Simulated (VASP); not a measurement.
VASP runs on Ta$_{2}$N (space group P-3m1) share one base input (PBE GGA, plane waves, VASP's PBE PAW potentials (set 64)) and change the settings named in each case.

**INCAR**
```
SYSTEM = Ta2N
PREC = Accurate
ENCUT = 400
EDIFF = 1E-6
NELM = 100
ALGO = Normal
LREAL = .FALSE.
LASPH = .TRUE.
ISMEAR = 0
SIGMA = 0.05
GGA = PE
LMAXMIX = 6
LWAVE = .FALSE.
LCHARG = .FALSE.
ISIF = 2
```

File POSCAR:
```
Ta2N
1
    3.1063230000     0.0000000000     0.0000000000
   -1.5531610000     2.6901550000     0.0000000000
    0.0000000000     0.0000000000     4.8596130000
Ta N
2 1
Direct
  0.6666670000   0.3333330000   0.7452900000
  0.3333330000   0.6666670000   0.2547100000
  0.0000000000   0.0000000000   0.0000000000
```

File KPOINTS:
```
Automatic mesh
0
Gamma
12 12 7
0 0 0
```

POTCAR, in this order: Ta_pv N (PBE.64 set). Program: vasp_std.

| change | E(σ→0) (eV/atom) | pressure (GPa) | largest force (eV/Å) | −TS (eV) |
|---|---|---|---|---|
| base run | -11.4609 | -0.95 | 0.028 | -0.0013 |
| GGA = PS | -12.1573 | -8.85 | 0.295 | -0.0015 |
| GGA_COMPAT = .FALSE., LNONCOLLINEAR = .TRUE., LSORBIT = .TRUE., MAGMOM = 0.0 0.0 0.0 0.0 0.0 0.0 0.0 0.0 0.0, program vasp_ncl | -11.9212 | -0.62 | 0.027 | -0.0014 |
| KPOINTS 3×3×2 Γ-centred mesh | -11.2959 | 2.35 | 1.831 | -0.0038 |
| LDAU = .TRUE., LDAUJ = 0 0, LDAUL = 2 -1, LDAUTYPE = 2, LDAUU = 7.0 0 | -7.3659 | 19.91 | 0.948 | -0.0020 |
 Energies of different potentials or functionals have different zeros.   At this cut-off the pressure may carry a Pulay error.

The structure comes from a computed database's Ta2N entry; how it stands against other phases isn't given here. The cell was not relaxed at this level, its lattice was scaled by up to 2.5 %. The electron count is odd and the run is not spin-polarised, which forces a metal.
